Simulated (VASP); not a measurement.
The input files of a VASP run:

### INCAR
```
SYSTEM = MgI2
PREC = Accurate
ENCUT = 400
EDIFF = 1E-6
NELM = 100
ALGO = Normal
LREAL = .FALSE.
LASPH = .TRUE.
ISMEAR = 0
SIGMA = 0.05
GGA = PE
LMAXMIX = 4
LWAVE = .FALSE.
LCHARG = .FALSE.
ISIF = 2
```

POSCAR:
```
MgI2
1
    2.0750000000    -3.5940050000     0.0000000000
    2.0750000000     3.5940050000     0.0000000000
    0.0000000000     0.0000000000     6.8600000000
Mg I
1 2
Direct
  0.0000000000   0.0000000000   0.0000000000
  0.3333330000   0.6666670000   0.2420000000
  0.6666670000   0.3333330000   0.7580000000
```

### KPOINTS
```
Automatic mesh
0
Monkhorst-Pack
5 4 1
0 0 0
```

POTCAR, in this order: Mg I (PBE.64 set). Program: vasp_std.

The run wrote:

standard output:
```
 POSCAR found type information on POSCAR MgI
 POSCAR found :  2 types and       3 ions
 Reading from existing POTCAR
 Reading from existing POTCAR
 LDA part: xc-table for (Slater+PW92), standard interpolation

 -----------------------------------------------------------------------------
|                                                                             |
|           W    W    AA    RRRRR   N    N  II  N    N   GGGG   !!!           |
|           W    W   A  A   R    R  NN   N  II  NN   N  G    G  !!!           |
|           W    W  A    A  R    R  N N  N  II  N N  N  G       !!!           |
|           W WW W  AAAAAA  RRRRR   N  N N  II  N  N N  G  GGG   !            |
|           WW  WW  A    A  R   R   N   NN  II  N   NN  G    G                |
|           W    W  A    A  R    R  N    N  II  N    N   GGGG   !!!           |
|                                                                             |
|     Your reciprocal lattice and k-lattice belong to different lattice       |
|     classes:                                                                |
|                                                                             |
|        The reciprocal lattice is hexagonal,                                 |
|        whereas your k-lattice is simple monoclinic.                         |
|                                                                             |
|     Results are often still useful ...                                      |
|                                                                             |
 -----------------------------------------------------------------------------

 POSCAR, INCAR and KPOINTS ok, starting setup
 WAVECAR not read
 entering main loop
       N       E                     dE             d eps       ncg     rms          rms(c)
DAV:   1     0.699615645673E+02    0.69962E+02   -0.50715E+03   240   0.843E+02
DAV:   2    -0.240648310126E+01   -0.72368E+02   -0.67051E+02   324   0.137E+02
DAV:   3    -0.780930684212E+01   -0.54028E+01   -0.53801E+01   300   0.460E+01
DAV:   4    -0.791774638937E+01   -0.10844E+00   -0.10842E+00   328   0.811E+00
DAV:   5    -0.791931707750E+01   -0.15707E-02   -0.15707E-02   304   0.918E-01    0.400E+00
DAV:   6    -0.779889241745E+01    0.12042E+00   -0.13677E-01   256   0.207E+00    0.276E+00
DAV:   7    -0.777552633310E+01    0.23366E-01   -0.13672E-01   280   0.212E+00    0.697E-01
DAV:   8    -0.777362877359E+01    0.18976E-02   -0.96589E-03   284   0.601E-01    0.236E-01
DAV:   9    -0.777377095417E+01   -0.14218E-03   -0.94708E-04   292   0.221E-01    0.969E-02
DAV:  10    -0.777375760015E+01    0.13354E-04   -0.31437E-05   288   0.483E-02    0.385E-02
DAV:  11    -0.777376501536E+01   -0.74152E-05   -0.19067E-05   268   0.321E-02    0.296E-02
DAV:  12    -0.777376556592E+01   -0.55056E-06   -0.11178E-06   212   0.702E-03
   1 F= -.77737656E+01 E0= -.77737656E+01  d E =-.114506E-12
```

### OUTCAR
```
------------------------ aborting loop because EDIFF is reached ----------------------------------------
  FORCE on cell =-STRESS in cart. coord.  units (eV):
  Direction    XX          YY          ZZ          XY          YZ          ZX
  --------------------------------------------------------------------------------------
  Total        0.7978811      0.7978809      0.1126136      0.0000000      0.0000000      0.0000000
  in kB       12.4938949     12.4938919      1.7633994      0.0000000      0.0000000      0.0000000
  external PRESSURE =       8.9170621 kB  Pullay stress =       0.0000000 kB
  volume of cell :      102.32
      direct lattice vectors                 reciprocal lattice vectors
     2.075000000 -3.594005000  0.000000000     0.240963855 -0.139120563  0.000000000
     2.075000000  3.594005000  0.000000000     0.240963855  0.139120563  0.000000000
     0.000000000  0.000000000  6.860000000     0.000000000  0.000000000  0.145772595
 POSITION                                       TOTAL-FORCE (eV/Angst)
 -----------------------------------------------------------------------------------
      0.00000      0.00000      0.00000         0.000000     -0.000000      0.000000
      2.07500      1.19800      1.66012        -0.000000      0.000000      0.095288
      2.07500     -1.19800      5.19988         0.000000     -0.000000     -0.095288
 -----------------------------------------------------------------------------------
    total drift:                               -0.000000     -0.000000      0.000000
  FREE ENERGIE OF THE ION-ELECTRON SYSTEM (eV)
  ---------------------------------------------------
  free  energy   TOTEN  =        -7.7737655659 eV

  energy  without entropy=       -7.7737655659  energy(sigma->0) =       -7.77376557
```
(Selected blocks of OUTCAR.)

Problem. From input and log, find the fault in this run and mend it.

Solution. The cause: the mesh has unequal divisions along equivalent axes (5 and 4) and breaks the lattice's symmetry. It is also too coarse along c, with one division where the sound run has three. The run ends without an error, and the differences below come from both faults together. Against the sound run, the energy per atom (σ→0) decreases by 0.028 eV/atom; the pressure falls by 0.45 GPa; the largest force rises by 0.046 eV/Å. To mend it, correct KPOINTS.
**KPOINTS**
```
Automatic mesh
0
Gamma
5 5 3
0 0 0
```
The mended run (PBE GGA, plane waves, VASP's PBE PAW potentials (set 64)) converges, and its OSZICAR ends with
```
   1 F= -.76893828E+01 E0= -.76893828E+01  d E =-.177988E-10
```

The compound is MgI2 in the 1T layered structure. The cell was not relaxed at this level.
